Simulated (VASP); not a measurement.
These are PBE GGA, VASP's PBE PAW potentials (set 64) (plane waves; VASP) values and carry that method's errors.

The input files of a VASP run:

**INCAR**
```
SYSTEM = IrO2
PREC = Accurate
ENCUT = 400
EDIFF = 1E-6
NELM = 100
ALGO = Normal
LREAL = .FALSE.
LASPH = .TRUE.
ISMEAR = -1
SIGMA = 0.1
GGA = PE
LMAXMIX = 6
LWAVE = .FALSE.
LCHARG = .FALSE.
ISIF = 2
```

### POSCAR
```
IrO2
4.50
  1.0000000000   0.0000000000   0.0000000000
  0.0000000000   1.0000000000   0.0000000000
  0.0000000000   0.0000000000   0.7000000000
Ir O
2 4
Cart
  0.0000000000   0.0000000000   0.0000000000
  0.5000000000   0.5000000000   0.3500000000
  0.3080000000   0.3080000000   0.0000000000
  0.8080000000   0.1920000000   0.3500000000
  0.1920000000   0.8080000000   0.3500000000
  0.6920000000   0.6920000000   0.0000000000
```

**KPOINTS**
```
kpoints
0
Gamma
5 5 8
```

POTCAR, in this order: Ir O (PBE.64 set). Program: vasp_std.

Output

### OSZICAR
```
       N       E                     dE             d eps       ncg     rms          rms(c)
DAV:   1     0.398610300378E+03    0.39861E+03   -0.18898E+04  1508   0.136E+03
DAV:   2    -0.209105645899E-02   -0.39861E+03   -0.38997E+03  1538   0.432E+02
DAV:   3    -0.485049356354E+02   -0.48503E+02   -0.47490E+02  2205   0.145E+02
DAV:   4    -0.500776046396E+02   -0.15727E+01   -0.15643E+01  1861   0.260E+01
DAV:   5    -0.501171687361E+02   -0.39564E-01   -0.39531E-01  2001   0.429E+00    0.511E+01
DAV:   6    -0.430456533433E+02    0.70715E+01   -0.49476E+01  2258   0.616E+01    0.233E+01
DAV:   7    -0.424374907506E+02    0.60816E+00   -0.58740E+00  2257   0.282E+01    0.153E+01
DAV:   8    -0.423249677703E+02    0.11252E+00   -0.57317E-01  2382   0.824E+00    0.784E-01
DAV:   9    -0.423220829472E+02    0.28848E-02   -0.29710E-02  1799   0.126E+00    0.394E-01
DAV:  10    -0.423207390121E+02    0.13439E-02   -0.56164E-03  1983   0.887E-01    0.140E-01
DAV:  11    -0.423206960133E+02    0.42999E-04   -0.12191E-03  1828   0.245E-01    0.593E-02
DAV:  12    -0.423206905131E+02    0.55002E-05   -0.10394E-04  2295   0.122E-01    0.226E-02
DAV:  13    -0.423206922177E+02   -0.17045E-05   -0.14167E-05  1794   0.277E-02    0.397E-03
DAV:  14    -0.423206920831E+02    0.13453E-06   -0.47787E-07  1043   0.738E-03
   1 F= -.42320692E+02 E0= -.42270334E+02  d E =-.100716E+00
```

File OUTCAR:
```
------------------------ aborting loop because EDIFF is reached ----------------------------------------
  FORCE on cell =-STRESS in cart. coord.  units (eV):
  Direction    XX          YY          ZZ          XY          YZ          ZX
  --------------------------------------------------------------------------------------
  Total        0.7256145      0.7256145      2.3100383      0.0000000      0.0000000      0.0000000
  in kB       18.2255623     18.2255623     58.0221997      0.0000000      0.0000000      0.0000000
  external PRESSURE =      31.4911081 kB  Pullay stress =       0.0000000 kB
  volume of cell :       63.79
      direct lattice vectors                 reciprocal lattice vectors
     4.500000000  0.000000000  0.000000000     0.222222222  0.000000000  0.000000000
     0.000000000  4.500000000  0.000000000     0.000000000  0.222222222  0.000000000
     0.000000000  0.000000000  3.150000000     0.000000000  0.000000000  0.317460317
  FREE ENERGIE OF THE ION-ELECTRON SYSTEM (eV)
  ---------------------------------------------------
  free  energy   TOTEN  =       -42.3206920831 eV

  energy  without entropy=      -42.2199764708  energy(sigma->0) =      -42.27033428
```
(Selected blocks of OUTCAR.)

At this cut-off the stress carries a Pulay error, which pulls relaxed volumes low.

The structure is a typed IrO2 crystal (P4_2/mnm). The cell was not relaxed at this level.
